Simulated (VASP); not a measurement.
A VASP calculation is set up with these files.

### POSCAR
```
ZrSe2
1
    1.8850000000    -3.2649160000     0.0000000000
    1.8850000000     3.2649160000     0.0000000000
    0.0000000000     0.0000000000     6.1400000000
Zr Se
1 2
Direct
  0.0000000000   0.0000000000   0.0000000000
  0.3333330000   0.6666670000   0.2550000000
  0.6666670000   0.3333330000   0.7450000000
```

INCAR:
```
SYSTEM = ZrSe2
PREC = Accurate
ENCUT = 400
EDIFF = 1E-6
NELM = 25
ALGO = VeryFast
LREAL = .FALSE.
LASPH = .TRUE.
ISMEAR = 0
SIGMA = 0.05
GGA = PE
LMAXMIX = 4
LWAVE = .FALSE.
LCHARG = .FALSE.
ISIF = 2
HFSCREEN = 0.2
AEXX = 0.25
LHFCALC = .TRUE.
PRECFOCK = Fast
ISYM = 3
```

### KPOINTS
```
Automatic mesh
0
Gamma
2 2 2
0 0 0
```

POTCAR, in this order: Zr_sv Se (PBE.64 set). Program: vasp_std.

The resulting files:

File standard output:
```
 POSCAR found type information on POSCAR ZrSe
 POSCAR found :  2 types and       3 ions
 Reading from existing POTCAR
 Reading from existing POTCAR
 LDA part: xc-table for (Slater+PW92), standard interpolation
 POSCAR, INCAR and KPOINTS ok, starting setup
 WAVECAR not read
 entering main loop
       N       E                     dE             d eps       ncg     rms          rms(c)
RMM:   1    -0.155335606629E+04   -0.15534E+04   -0.77745E+03    64   0.971E+02
RMM:   2    -0.176453356476E+04   -0.21118E+03   -0.25847E+03    64   0.263E+02
RMM:   3    -0.180041081855E+04   -0.35877E+02   -0.73319E+02    64   0.157E+02
RMM:   4    -0.180789748632E+04   -0.74867E+01   -0.16877E+02    64   0.806E+01
RMM:   5    -0.181175481738E+04   -0.38573E+01   -0.54187E+01    64   0.431E+01
RMM:   6    -0.181229780045E+04   -0.54298E+00   -0.27305E+01    64   0.275E+01
RMM:   7    -0.181243453026E+04   -0.13673E+00   -0.11554E+01    64   0.186E+01
RMM:   8    -0.181279529060E+04   -0.36076E+00   -0.11222E+01    64   0.159E+01
RMM:   9    -0.181266992882E+04    0.12536E+00   -0.63734E+00   213   0.136E+01
RMM:  10    -0.181261893659E+04    0.50992E-01   -0.19842E+00   225   0.828E+00
RMM:  11    -0.181259493855E+04    0.23998E-01   -0.12215E+00   227   0.750E+00
RMM:  12    -0.181259143601E+04    0.35025E-02   -0.95486E-01   224   0.702E+00    0.118E+01
RMM:  13     0.844605008706E+02    0.18971E+04   -0.40951E+01   244   0.365E+01    0.152E+01
RMM:  14     0.814568013681E+02   -0.30037E+01   -0.24146E+00   222   0.112E+01    0.606E+00
RMM:  15     0.820628111521E+02    0.60601E+00   -0.85843E-01   218   0.787E+00    0.238E+00
RMM:  16     0.824591981819E+02    0.39639E+00   -0.87584E-01   223   0.681E+00    0.127E+00
RMM:  17     0.821578360426E+02   -0.30136E+00   -0.60544E-01   217   0.719E+00    0.165E+00
RMM:  18     0.827957002951E+02    0.63786E+00   -0.12266E+00   227   0.710E+00    0.157E+00
RMM:  19     0.822202238847E+02   -0.57548E+00   -0.74701E-01   220   0.790E+00    0.151E+00
RMM:  20     0.828559030018E+02    0.63568E+00   -0.10686E+00   227   0.680E+00    0.152E+00
RMM:  21     0.822461690176E+02   -0.60973E+00   -0.71305E-01   224   0.784E+00    0.148E+00
RMM:  22     0.828753948721E+02    0.62923E+00   -0.10600E+00   226   0.675E+00    0.149E+00
RMM:  23     0.822561290156E+02   -0.61927E+00   -0.71011E-01   228   0.781E+00    0.148E+00
RMM:  24     0.828846896016E+02    0.62856E+00   -0.10620E+00   227   0.676E+00    0.149E+00
RMM:  25     0.822639273921E+02   -0.62076E+00   -0.71290E-01   227   0.784E+00

 -----------------------------------------------------------------------------
|                                                                             |
|           W    W    AA    RRRRR   N    N  II  N    N   GGGG   !!!           |
|           W    W   A  A   R    R  NN   N  II  NN   N  G    G  !!!           |
|           W    W  A    A  R    R  N N  N  II  N N  N  G       !!!           |
|           W WW W  AAAAAA  RRRRR   N  N N  II  N  N N  G  GGG   !            |
|           WW  WW  A    A  R   R   N   NN  II  N   NN  G    G                |
|           W    W  A    A  R    R  N    N  II  N    N   GGGG   !!!           |
|                                                                             |
|     The electronic self-consistency was not achieved in the given           |
|     number of steps (NELM). The forces and other quantities evaluated       |
|     might not be reliable so examine the results carefully. If you find     |
|     spurious results, we suggest increasing NELM, if you were close to      |
|     convergence or switching to a different ALGO or adjusting the           |
|     density mixing parameters otherwise.                                    |
|                                                                             |
 -----------------------------------------------------------------------------

   1 F= 0.82263927E+02 E0= 0.82264828E+02  d E =-.180044E-02
```

### OUTCAR
```
------------------------ aborting loop EDIFF was not reached (unconverged)  ----------------------------
  FORCE on cell =-STRESS in cart. coord.  units (eV):
  Direction    XX          YY          ZZ          XY          YZ          ZX
  --------------------------------------------------------------------------------------
  Total      -11.6599857    -11.6599873    -18.1874613      0.0000000      0.0000000      0.0000000
  in kB     -247.1877051   -247.1877395   -385.5679544      0.0000000      0.0000000      0.0000000
  external PRESSURE =    -293.3144663 kB  Pullay stress =       0.0000000 kB
  volume of cell :       75.58
      direct lattice vectors                 reciprocal lattice vectors
     1.885000000 -3.264916000  0.000000000     0.265251989 -0.153143297  0.000000000
     1.885000000  3.264916000  0.000000000     0.265251989  0.153143297  0.000000000
     0.000000000  0.000000000  6.140000000     0.000000000  0.000000000  0.162866450
  FREE ENERGIE OF THE ION-ELECTRON SYSTEM (eV)
  ---------------------------------------------------
  free  energy   TOTEN  =        82.2639273921 eV

  energy  without entropy=       82.2657278277  energy(sigma->0) =       82.26482761

  exchange ACFDT corr.  =        -0.00065075  see jH, gK, PRB 81, 115126
```
(Selected blocks of OUTCAR.)

Read input and log: which fault does this run have?
A. LDAUL, LDAUU and LDAUJ hold more entries than there are species
B. one atom is typed twice, on or next to the same site
C. selective dynamics freezes every atom
D. a hybrid functional was run with ALGO = VeryFast

D, a hybrid functional was run with ALGO = VeryFast. Convergence was not reached. Against the sound run, the energy per atom (σ→0) goes up by 34.856 eV/atom; the pressure decreases by 34.40 GPa.

To mend it, set ALGO = Normal.

The mended run (HSE06 screened hybrid, plane waves, VASP's PBE PAW potentials (set 64)) converges, and its OSZICAR ends with
```
   1 F= -.22303481E+02 E0= -.22303481E+02  d E =-.644337E-17
```

The compound is ZrSe2 in the 1T layered structure. The cell was not relaxed at this level.
